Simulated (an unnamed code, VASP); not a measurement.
# Cross-check of Cu12C (Cu(111)-(r3xr3)R30-C, hcp site) between VASP and the unnamed code, part 2 of 3

Wanted: the spread between two codes on one cell, functional and k mesh. Of the first pair: The structure shown is the start of the unnamed-code relaxation below; VASP solves that cell, so the two are compared at the walk's first step.

VASP 6.6.1 and the unnamed code.

So far: Set-up; the unnamed code: relaxation, PBE.

**3. VASP: single point, PBE, start cell, pair 1**

Level of this step: PBE; plane waves and PAW (Cu, C) (VASP).

The same cell, functional, mesh and smearing now go to VASP, with its own data sets.

Lines of VASP's logs that name or quote its potential files are left out.

Input file INCAR:

```
SYSTEM = Cu12C
PREC = Accurate
ENCUT = 520
EDIFF = 1E-06
NELM = 120
ISMEAR = -1
SIGMA = 0.1
LREAL = .FALSE.
ALGO = Normal
GGA = PE
NBANDS = 84
LASPH = .TRUE.
LORBIT = 11
LWAVE = .FALSE.
LCHARG = .FALSE.
ISIF = 2
LDIPOL = .TRUE.
IDIPOL = 3
DIPOL = 0.5 0.5 0.483
LVHAR = .TRUE.
GGA_COMPAT = .FALSE.
NELMDL = -8
KPAR = 4
```

Input file POSCAR:

```
Cu12C
1.0
    4.4213289857      0.0000000000      0.0000000000
    2.2106644929      3.8289832201      0.0000000000
    0.0000000000      0.0000000000     24.7782981627
Cu C
12 1
Direct
    0.0000000612      0.9999999425      0.3430421228
    0.3333332618      0.3333333422      0.3430421228
    0.6666666615      0.6666665428      0.3430421228
    0.0000000623      0.6666665417      0.4271574234
    0.3333332607      0.9999999425      0.4271574234
    0.6666666615      0.3333333433      0.4271574234
    0.9999999948      0.3333332758      0.5112727644
    0.3333333282      0.6666666092      0.5112727644
    0.6666666615      0.9999999425      0.5112727644
    0.0000000612      0.9999999425      0.5953880651
    0.3333332618      0.3333333422      0.5953880651
    0.6666666615      0.6666665428      0.5953880651
    0.6666666615      0.9999999425      0.6569578707
```

Input file KPOINTS:

```
Automatic mesh
0
Gamma
7 7 1
0 0 0
```

Potentials, in the order of the species: Cu and C (PBE family, release 64).

On the command line:

```bash
$ mpirun -np 4 vasp_std
```

Numbers of over 12 decimals in the logs are rounded to 6 here.

Log:

```text
[banner, memory and clock lines left out]
running    4 mpi-ranks, on    1 nodes
 distrk:  each k-point on    1 cores,    4 groups
 distr:  one band on    1 cores,    1 groups

 POSCAR found type information on POSCAR CuC
 POSCAR found :  2 types and      13 ions
 LDA part: xc-table for (Slater+PW92), standard interpolation
 POSCAR, INCAR and KPOINTS ok, starting setup
 FFT: planning ... GRIDC
 FFT: planning ... GRID_SOFT
 FFT: planning ... GRID
 WAVECAR not read
 entering main loop
       N       E                     dE             d eps       ncg     rms          rms(c)
DAV:   1     0.127023809119E+04    0.12702E+04   -0.57796E+04  1344   0.199E+03
DAV:   2     0.114474220659E+03   -0.11558E+04   -0.11159E+04  1344   0.434E+02
DAV:   3    -0.453599234110E+02   -0.15983E+03   -0.15020E+03  1424   0.211E+02
DAV:   4    -0.601395096132E+02   -0.14780E+02   -0.13462E+02  2184   0.657E+01
DAV:   5    -0.608260134765E+02   -0.68650E+00   -0.68065E+00  2032   0.134E+01
DAV:   6    -0.608341830261E+02   -0.81695E-02   -0.81671E-02  2044   0.163E+00
DAV:   7    -0.608343123724E+02   -0.12935E-03   -0.12934E-03  2072   0.186E-01
DAV:   8    -0.608343149017E+02   -0.25293E-05   -0.25292E-05  1952   0.257E-02    0.310E+01
DAV:   9    -0.758106376597E+02   -0.14976E+02   -0.19025E+02  1792   0.227E+02    0.219E+01
DAV:  10    -0.826627145510E+02   -0.68521E+01   -0.20822E+02  2040   0.241E+02    0.441E+01
DAV:  11    -0.503010653412E+02    0.32362E+02   -0.77042E+01  2208   0.100E+02    0.134E+01
DAV:  12    -0.483308090767E+02    0.19703E+01   -0.30274E+01  2328   0.719E+01    0.811E+00
DAV:  13    -0.478173192314E+02    0.51349E+00   -0.24056E+01  1696   0.458E+01    0.565E+00
DAV:  14    -0.473262998212E+02    0.49102E+00   -0.37822E+00  1616   0.221E+01    0.230E+00
[...]
DAV:  29    -0.472406983200E+02   -0.10854E-04   -0.47154E-06  1000   0.435E-02    0.579E-03
DAV:  30    -0.472407109145E+02   -0.12594E-04   -0.16564E-06   908   0.371E-02    0.343E-03
DAV:  31    -0.472407202930E+02   -0.93785E-05   -0.17581E-06   956   0.154E-02    0.234E-03
DAV:  32    -0.472407254029E+02   -0.51099E-05   -0.10405E-06   884   0.110E-02    0.214E-03
DAV:  33    -0.472407280773E+02   -0.26744E-05   -0.73156E-07   864   0.115E-02    0.640E-04
DAV:  34    -0.472407294466E+02   -0.13693E-05   -0.21069E-07   912   0.586E-03    0.793E-04
DAV:  35    -0.472407307713E+02   -0.13247E-05   -0.19802E-07   860   0.546E-03    0.562E-04
DAV:  36    -0.472407313584E+02   -0.58712E-06   -0.96820E-08   872   0.302E-03
   1 F= -.47240731E+02 E0= -.47153759E+02  d E =-.173944E+00
```

OUTCAR, selected parts (step 3):

```text
ion  position               nearest neighbor table
   1  0.000  1.000  0.343-   5 2.55   3 2.55   2 2.55   3 2.55   2 2.55   6 2.55   4 2.55   2 2.55
                             3 2.55
   2  0.333  0.333  0.343-   4 2.55   3 2.55   1 2.55   3 2.55   1 2.55   6 2.55   5 2.55   1 2.55
                             3 2.55
   3  0.667  0.667  0.343-   6 2.55   2 2.55   1 2.55   1 2.55   2 2.55   5 2.55   4 2.55   2 2.55
                             1 2.55
   4  0.000  0.667  0.427-   2 2.55   6 2.55   5 2.55   5 2.55   6 2.55   3 2.55   1 2.55   8 2.55
                             7 2.55   5 2.55   6 2.55   9 2.55
   5  0.333  1.000  0.427-   1 2.55   6 2.55   6 2.55   4 2.55   4 2.55   3 2.55   2 2.55   8 2.55
                             7 2.55   4 2.55   6 2.55   9 2.55
   6  0.667  0.333  0.427-   3 2.55   5 2.55   4 2.55   5 2.55   4 2.55   1 2.55   2 2.55   7 2.55
                             8 2.55   4 2.55   5 2.55   9 2.55
   7  1.000  0.333  0.511-  10 2.55  12 2.55  11 2.55   8 2.55   8 2.55   9 2.55   9 2.55   9 2.55
                             8 2.55   6 2.55   5 2.55   4 2.55
   8  0.333  0.667  0.511-  12 2.55  10 2.55  11 2.55   7 2.55   7 2.55   9 2.55   9 2.55   9 2.55
                             7 2.55   5 2.55   6 2.55   4 2.55
   9  0.667  1.000  0.511-  11 2.55  10 2.55  12 2.55   8 2.55   7 2.55   8 2.55   7 2.55   7 2.55
                             8 2.55   4 2.55   5 2.55   6 2.55
  10  0.000  1.000  0.595-  13 2.12   7 2.55   8 2.55  12 2.55  11 2.55  12 2.55  11 2.55   9 2.55
                            11 2.55  12 2.55
  11  0.333  0.333  0.595-  13 2.12   7 2.55   8 2.55  12 2.55  10 2.55  12 2.55  10 2.55   9 2.55
                            10 2.55  12 2.55
  12  0.667  0.667  0.595-  13 2.12   8 2.55   7 2.55  11 2.55  10 2.55  10 2.55  11 2.55   9 2.55
                            11 2.55  10 2.55
  13  0.667  1.000  0.657-  11 2.12  10 2.12  12 2.12

  LATTYP: Found a hexagonal cell.
 ALAT       =     4.4213289857
 C/A-ratio  =     5.6042647454

 Subroutine GETGRP returns: Found  6 space group operations
 (whereof  2 operations were pure point group operations)

The static configuration has the point symmetry C_1h.
 The point group associated with its full space group is C_3v.

 Found      8 irreducible k-points:

   k-points           NKPTS =      8   k-points in BZ     NKDIM =      8   number of bands    NBANDS=     84

   dimension x,y,z NGX =    36 NGY =   36 NGZ =  192
   dimension x,y,z NGXF=    72 NGYF=   72 NGZF=  384

   ENCUT  =  520.0 eV  38.22 Ry    6.18 a.u.   8.22  8.22 46.07*2*pi/ulx,y,z

   NELECT =     136.0000    total number of electrons

 k-points in reciprocal lattice and weights: Automatic mesh
   0.00000000  0.00000000  0.00000000       0.020
   0.14285714 -0.00000000  0.00000000       0.122
   0.28571429 -0.00000000  0.00000000       0.122
   0.42857143 -0.00000000  0.00000000       0.122
   0.28571429  0.14285714  0.00000000       0.122
   0.42857143  0.14285714  0.00000000       0.245
  -0.42857143  0.14285714  0.00000000       0.122
  -0.42857143  0.28571429  0.00000000       0.122

 dipolmoment           0.000000      0.000000      0.136680 electrons x Angstroem

 average (electrostatic) potential at core
       1 -71.8633       2 -71.8633       3 -71.8633       4 -72.1441       5 -72.1441
       6 -72.1441       7 -72.1664       8 -72.1664       9 -72.1903      10 -72.2929
      11 -72.2929      12 -72.2929      13 -56.5624

 E-fermi :  -0.8345

 k-point     1 :       0.0000    0.0000    0.0000
  band No.  band energies     occupation
    ...
     61      -2.5641      2.00000
     62      -2.5641      2.00000
     63      -2.4883      2.00000
     64      -2.4883      2.00000
     65      -1.6833      1.99959
     66      -0.6285      0.22609
     67      -0.4031      0.02643
     68      -0.4031      0.02643
     69       1.3098      0.00000
     70       2.5323      0.00000
    ...

 k-point     2 :       0.1429   -0.0000    0.0000
  band No.  band energies     occupation
    ...
     62      -2.4860      2.00000
     63      -2.4752      2.00000
     64      -2.4464      2.00000
     65      -1.3750      1.99106
     66      -0.7993      0.82603
     67      -0.4900      0.06185
     68      -0.4396      0.03783
     69       0.4160      0.00001
     70       1.2542      0.00000
     71       1.3547      0.00000
    ...

 k-point     3 :       0.2857   -0.0000    0.0000
  band No.  band energies     occupation
    ...
     64      -2.2665      2.00000
     65      -1.6317      1.99931
     66      -1.2808      1.97721
     67      -0.9353      1.46541
     68      -0.7623      0.65397
     69      -0.2427      0.00537
     70       0.0480      0.00029
     71       0.2066      0.00006
     72       0.7066      0.00000
     73       1.0105      0.00000
    ...

  Total       -1.4805246     -1.4805246     -3.5279578     -0.0000000      0.0000000      0.0000000
  in kB       -5.6548157     -5.6548157    -13.4749200     -0.0000000      0.0000000      0.0000000
  external PRESSURE =      -8.2615171 kB  Pullay stress =       0.0000000 kB

  energy-cutoff  :      520.00
  volume of cell :      419.48
      direct lattice vectors                 reciprocal lattice vectors
     4.421328986  0.000000000  0.000000000     0.226176338 -0.130582970  0.000000000
     2.210664493  3.828983220  0.000000000     0.000000000  0.261165939  0.000000000
     0.000000000  0.000000000 24.778298163     0.000000000  0.000000000  0.040357897

 POSITION                                       TOTAL-FORCE (eV/Angst)
 -----------------------------------------------------------------------------------
      2.21066      3.82898      8.50000        -0.040746      0.000000     -0.023548
      2.21066      1.27633      8.50000         0.020373     -0.035287     -0.023548
      4.42133      2.55266      8.50000         0.020373      0.035287     -0.023548
      1.47378      2.55266     10.58423        -0.007391      0.012801     -0.023752
      3.68444      3.82898     10.58423         0.014781      0.000000     -0.023752
      3.68444      1.27633     10.58423        -0.007391     -0.012801     -0.023752
      5.15822      1.27633     12.66847        -0.000000      0.000000     -0.073455
      2.94755      2.55266     12.66847        -0.000000      0.000000     -0.073455
      5.15822      3.82898     12.66847        -0.000000      0.000000     -0.131746
      2.21066      3.82898     14.75270        -0.531070     -0.000000      1.178872
      2.21066      1.27633     14.75270         0.265535     -0.459920      1.178872
      4.42133      2.55266     14.75270         0.265535      0.459920      1.178872
      5.15822      3.82898     16.27830        -0.000000      0.000000     -3.116063
 -----------------------------------------------------------------------------------
    total drift:                               -0.000052      0.000057     -0.003907

  FREE ENERGIE OF THE ION-ELECTRON SYSTEM (eV)
  ---------------------------------------------------
  free  energy   TOTEN  =       -47.2407313584 eV

  energy  without entropy=      -47.0667875062  energy(sigma->0) =      -47.15375943

 vacuum level on the upper side and lower side of the slab         5.428         3.967

 total charge
# of ion       s       p       d       tot
------------------------------------------
    1        0.452   0.294   9.186   9.931
    2        0.452   0.294   9.186   9.931
    3        0.452   0.294   9.186   9.931
    4        0.445   0.378   9.181  10.003
    5        0.445   0.378   9.181  10.003
    6        0.445   0.378   9.181  10.003
    7        0.456   0.378   9.177  10.011
    8        0.456   0.378   9.177  10.011
    9        0.438   0.386   9.178  10.002
   10        0.452   0.372   9.139   9.962
   11        0.452   0.372   9.139   9.962
   12        0.452   0.372   9.139   9.962
   13        0.995   1.073   0.000   2.068
--------------------------------------------------
tot          6.390   5.346 110.048 121.784

[... 3 further parts left out ...]
```

**4. Comparison**

Known differences besides the potentials themselves: the data sets hold 232 valence electrons in the unnamed code (on its default PAW (the set named soft_2) files) and 136 in VASP; the cutoff is 420 eV in the unnamed code and 520 eV in VASP. Total energies have different zeros and are not compared.

Forces on 7 of the 13 atoms, those with the largest forces and the largest differences (eV/Å; atoms numbered as in POSCAR):

```csv
atom,"unnamed code x, y, z","VASP x, y, z"
Cu7,"0.000, 0.000, -0.077","0.000, 0.000, -0.073"
Cu8,"0.000, 0.000, -0.077","0.000, 0.000, -0.073"
Cu9,"0.000, 0.000, -0.140","0.000, 0.000, -0.132"
Cu10,"-0.554, 0.000, 1.184","-0.531, 0.000, 1.179"
Cu11,"0.277, -0.480, 1.184","0.266, -0.460, 1.179"
Cu12,"0.277, 0.480, 1.184","0.266, 0.460, 1.179"
C13,"0.000, 0.000, -3.181","0.000, 0.000, -3.116"
```

The forces differ by 14 meV/Å r.m.s., which is 2.2 % of the r.m.s. force of 0.615 eV/Å (both taken over all components). Where the cell holds vacuum, a pressure given here is an average over it and none of the material.

**5. The unnamed code: relaxation, PBE**

This run makes the geometry at which the two programs are then compared.

The structure compared here is the end of the unnamed-code relaxation.

This is the run of step 2 again, met here at its other cell.

**6. VASP: single point, PBE, relaxed atoms in a fixed cell, pair 2**

The same cell, functional, mesh and smearing now go to VASP, with its own data sets.

INCAR is that of step 3.

Input file POSCAR:

```
Cu12C
1.0
    4.4213289857      0.0000000000      0.0000000000
    2.2106644929      3.8289832201      0.0000000000
    0.0000000000      0.0000000000     24.7782981627
Cu C
12 1
Direct
    0.9999999984      1.0000000000      0.3430421228
    0.3333333350      0.3333333317      0.3430421228
    0.6666666667      0.6666666683      0.3430421228
    0.0000000000      0.6666666667      0.4271574425
    0.3333333334      0.0000000000      0.4271574425
    0.6666666667      0.3333333333      0.4271574425
    0.0000000000      0.3333333333      0.5108316745
    0.3333333334      0.6666666667      0.5108316745
    0.6666666667      0.0000000000      0.5135433340
    0.0424858606      0.0000000000      0.5991290306
    0.2908474728      0.3758191939      0.5991290306
    0.6666666667      0.6241808061      0.5991290306
    0.6666666667      0.0000000000      0.6291740732
```

KPOINTS is that of step 3.

On the command line:

```bash
$ mpirun -np 4 vasp_std
```

Log:

```text
[... set-up lines as in an earlier step ...]
 entering main loop
       N       E                     dE             d eps       ncg     rms          rms(c)
DAV:   1     0.128480040777E+04    0.12848E+04   -0.57879E+04  1344   0.200E+03
DAV:   2     0.122128999954E+03   -0.11627E+04   -0.11225E+04  1344   0.436E+02
DAV:   3    -0.461888434962E+02   -0.16832E+03   -0.15839E+03  1504   0.214E+02
DAV:   4    -0.616023974982E+02   -0.15414E+02   -0.14378E+02  1932   0.697E+01
[...]
DAV:  32    -0.482709729320E+02   -0.17577E-05   -0.20152E-07   872   0.719E-03    0.432E-04
DAV:  33    -0.482709739920E+02   -0.10600E-05   -0.67454E-08   856   0.284E-03    0.203E-04
DAV:  34    -0.482709741985E+02   -0.20643E-06   -0.36866E-08   888   0.219E-03
   1 F= -.48270974E+02 E0= -.48222641E+02  d E =-.966670E-01
```

OUTCAR, selected parts (step 6):

```text
  Total        3.6730409      3.6730409      0.2508325      0.0000000      0.0000000     -0.0000000
  in kB       14.0290603     14.0290603      0.9580465      0.0000000      0.0000000     -0.0000000
  external PRESSURE =       9.6720557 kB  Pullay stress =       0.0000000 kB

 POSITION                                       TOTAL-FORCE (eV/Angst)
 -----------------------------------------------------------------------------------
      4.42133      0.00000      8.50000        -0.026342     -0.000000     -0.041258
      2.21066      1.27633      8.50000         0.013171     -0.022813     -0.041258
      4.42133      2.55266      8.50000         0.013171      0.022813     -0.041258
      1.47378      2.55266     10.58423        -0.030696      0.053166      0.033316
      1.47378      0.00000     10.58423         0.061391     -0.000000      0.033316
      3.68444      1.27633     10.58423        -0.030696     -0.053166      0.033316
      0.73689      1.27633     12.65754        -0.000000     -0.000000      0.007358
      2.94755      2.55266     12.65754        -0.000000     -0.000000      0.007358
      2.94755      0.00000     12.72473        -0.000000     -0.000000      0.007053
      0.18784      0.00000     14.84540         0.046086     -0.000000     -0.016864
      2.11674      1.43901     14.84540        -0.023043      0.039911     -0.016864
      4.32741      2.38998     14.84540        -0.023043     -0.039911     -0.016864
      2.94755      0.00000     15.58986        -0.000000      0.000000      0.052645
 -----------------------------------------------------------------------------------
    total drift:                               -0.000002      0.000005     -0.002125

  FREE ENERGIE OF THE ION-ELECTRON SYSTEM (eV)
  ---------------------------------------------------
  free  energy   TOTEN  =       -48.2709741985 eV

  energy  without entropy=      -48.1743071917  energy(sigma->0) =      -48.22264070

[... 2 parts as in an earlier step ...]

[... 1 further part left out ...]
[key lines of the parts left out:]
E-fermi :  -0.6114
```

**7. Comparison**

What differs besides the data sets and the points named for the pairs above, as far as they apply: the data sets hold 232 valence electrons in the unnamed code (on its default PAW (the set named soft_2) files) and 136 in VASP. Total energies have different zeros and are not compared.

Both answers:

```csv
quantity,unnamed code,VASP,difference
"work function, lower of the two faces (eV)",4.86,4.83,+0.02
"work function, higher of the two faces (eV)",5.49,5.49,0.00
```

Forces on 7 of the 13 atoms, those with the largest forces and the largest differences (eV/Å; atoms numbered as in POSCAR):

```csv
atom,"unnamed code x, y, z","VASP x, y, z"
Cu4,"-0.030, 0.052, 0.034","-0.031, 0.053, 0.033"
Cu5,"0.060, 0.000, 0.034","0.061, 0.000, 0.033"
Cu6,"-0.030, -0.052, 0.034","-0.031, -0.053, 0.033"
Cu10,"-0.009, 0.000, -0.011","0.046, 0.000, -0.017"
Cu11,"0.005, -0.008, -0.011","-0.023, 0.040, -0.017"
Cu12,"0.005, 0.008, -0.011","-0.023, -0.040, -0.017"
C13,"0.000, 0.000, -0.007","0.000, 0.000, 0.053"
```

The forces differ by 19 meV/Å r.m.s., which is 67.1 % of the r.m.s. force of 0.029 eV/Å (both taken over all components). Where the cell holds vacuum, a pressure given here is an average over it and none of the material.

**8. Further runs**

Further runs change the set-up of one program: the unnamed code's method, potentials or start, or VASP's data sets, cutoff or form of LDA. The table gives the unnamed code less VASP for each quantity, since a change that brings one quantity closer may part another.

```csv
run,r.m.s. force difference (meV/Å),"work function, lower of the two faces (eV)","work function, higher of the two faces (eV)"
as above,19,0.023,-0.0029
VASP with the data sets Cu_sv_GW and C and a cutoff of 610 eV,1.4,-0.0041,-0.0024
```

[end of part 2 of 3]

[Lines on the potential files, build, host, timing and source positions are cut from VASP's logs without a mark.]

[Logs are printed without paths, hosts, clocks, repeated set-up lines and the standing remarks that a program may print on its own settings, such as how far it seeks lower states.]

[Hosts, paths, dates, database ids (printed as entryN), source tags and the programs' standing remarks are cut or masked in the printed files.]

[VASP runs that did not converge can be left out without a line of their own.]
